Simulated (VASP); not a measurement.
Level of theory: optB88-vdW, VASP's PBE PAW potentials (set 64) (plane waves; VASP).

Input for VASP

**POSCAR**
```
Al
1
    0.0000000000     2.0250000000     2.0250000000
    2.0250000000     0.0000000000     2.0250000000
    2.0250000000     2.0250000000     0.0000000000
Al
1
Direct
  0.0000000000   0.0000000000   0.0000000000
```

### KPOINTS
```
k-points along high-symmetry lines
15
Line-mode
Reciprocal
  0.000000   0.000000   0.000000 ! GAMMA
  0.500000   0.000000   0.500000 ! X

  0.500000   0.000000   0.500000 ! X
  0.625000   0.250000   0.625000 ! U

  0.375000   0.375000   0.750000 ! K
  0.000000   0.000000   0.000000 ! GAMMA

  0.000000   0.000000   0.000000 ! GAMMA
  0.500000   0.500000   0.500000 ! L

  0.500000   0.500000   0.500000 ! L
  0.500000   0.250000   0.750000 ! W

  0.500000   0.250000   0.750000 ! W
  0.500000   0.000000   0.500000 ! X
```

**INCAR**
```
EDIFF = 1E-7   # SCF stop (eV)
LORBIT = 11   # lm-projected
LASPH = .True.   # aspherical one-centre terms
LWAVE = .False.
ENCUT = 520
LREAL = .False.   # projection in real space or not
SYSTEM = Al
NELM = 100   # most electronic steps
PREC = Accurate
SIGMA = 0.05
LCHARG = .False.
PARAM1 = 0.1833333333
ISMEAR = 0   # Gaussian
AGGAC = 0.0
ALGO = Normal
GGA = BO
PARAM2 = 0.22
ICHARG = 11
LUSE_VDW = .True.
```

POTCAR, in this order: Al (PBE.64 set). Program: vasp_std. Read from the step before: CHGCAR.

What VASP printed:

OUTCAR:
```
 ion  position               nearest neighbor table
   1  0.000  0.000  0.000-
  LATTYP: Found a face centered cubic cell.
 ALAT       =     4.0500000000
 Subroutine PRICEL returns:
 Original cell was already a primitive cell.
 Subroutine GETGRP returns: Found 48 space group operations
The static configuration has the point symmetry O_h .
The dynamic configuration has the point symmetry O_h .
 Subroutine INISYM returns: Found 48 space group operations
   k-points           NKPTS =     90   k-points in BZ     NKDIM =     90   number of bands    NBANDS=      5
   number of dos      NEDOS =    301   number of ions     NIONS =      1
   total plane-waves  NPLWV =  13824
   dimension x,y,z NGX =    24 NGY =   24 NGZ =   24
   dimension x,y,z NGXF=    48 NGYF=   48 NGZF=   48
   ions per type =               1
   PREC   = accura    normal or accurate (medium, high low for compatibility)
   ISTART =      0    job   : 0-new  1-cont  2-samecut
   ICHARG =     11    charge: 1-file 2-atom 10-const
   ISPIN  =      1    spin polarized calculation?
   LNONCOLLINEAR =      F non collinear calculations
   LSORBIT =      F    spin-orbit coupling
   INIWAV =      1    electr: 0-lowe 1-rand  2-diag
   ENCUT  =  520.0 eV  38.22 Ry    6.18 a.u.   5.32  5.32  5.32*2*pi/ulx,y,z
   NELM   =    100;   NELMIN=  2; NELMDL= -5     # of ELM steps
...
```

File OSZICAR:
```
       N       E                     dE             d eps       ncg     rms          rms(c)
DAV:   1     0.250524686553E+00    0.25052E+00   -0.78710E+02   920   0.302E+02
DAV:   2    -0.187508234057E+01   -0.21256E+01   -0.20306E+01  1110   0.291E+01
DAV:   3    -0.189908839455E+01   -0.24006E-01   -0.23945E-01  1265   0.385E+00
DAV:   4    -0.189917766204E+01   -0.89267E-04   -0.89265E-04  1295   0.227E-01
DAV:   5    -0.189917804592E+01   -0.38388E-06   -0.38389E-06  1260   0.115E-02
DAV:   6    -0.189917805101E+01   -0.50875E-08   -0.50315E-08  1350   0.111E-03
   1 F= -.18991781E+01 E0= -.18980829E+01  d E =-.219038E-02
```

OUTCAR:
```
 val. band max:        7.0382729860   @ k =   0.5000   0.2500   0.7500

 cond. band min:       7.0557034846   @ k =   0.6071   0.2143   0.6071



 k-point     1 :       0.0000    0.0000    0.0000
  band No.  band energies     occupation
      1      -3.1853      2.00000
      2      20.4401      0.00000
      3      20.4401      0.00000
      4      20.4401      0.00000
      5      21.7880      0.00000

 k-point     2 :       0.0357    0.0000    0.0357
  band No.  band energies     occupation
      1      -3.1393      2.00000
      2      19.8726      0.00000
      3      19.8726      0.00000
      4      20.0960      0.00000
      5      21.6783      0.00000

 k-point     3 :       0.0714    0.0000    0.0714
  band No.  band energies     occupation
      1      -3.0015      2.00000
      2      18.9852      0.00000
      3      18.9852      0.00000
      4      19.3329      0.00000
      5      21.3729      0.00000

 k-point     4 :       0.1071    0.0000    0.1071
  band No.  band energies     occupation
      1      -2.7720      2.00000
      2      18.1154      0.00000
      3      18.1154      0.00000
      4      18.4567      0.00000
      5      20.9259      0.00000

 k-point     5 :       0.1429    0.0000    0.1429
  band No.  band energies     occupation
      1      -2.4515      2.00000
      2      17.3059      0.00000
      3      17.3059      0.00000
      4      17.5888      0.00000
      5      20.3868      0.00000

 k-point     6 :       0.1786    0.0000    0.1786
  band No.  band energies     occupation
      1      -2.0404      2.00000
      2      16.5674      0.00000
      3      16.5674      0.00000
      4      16.7733      0.00000
      5      19.5658      0.00000

 k-point     7 :       0.2143    0.0000    0.2143
  band No.  band energies     occupation
      1      -1.5396      2.00000
      2      15.9040      0.00000
      3      15.9040      0.00000
      4      16.0285      0.00000
...
```

The density is held fixed in this step, so its total energy and stress have no physical meaning. Al is a metal: the printed band edges are only the highest filled and lowest empty levels among the k-points on these lines, and the space between them is no band gap. The occupations, too, are set from these lines and not from a full mesh, so they don't give the true Fermi level.

The compound is Al in the fcc structure. The cell was not relaxed at this level.
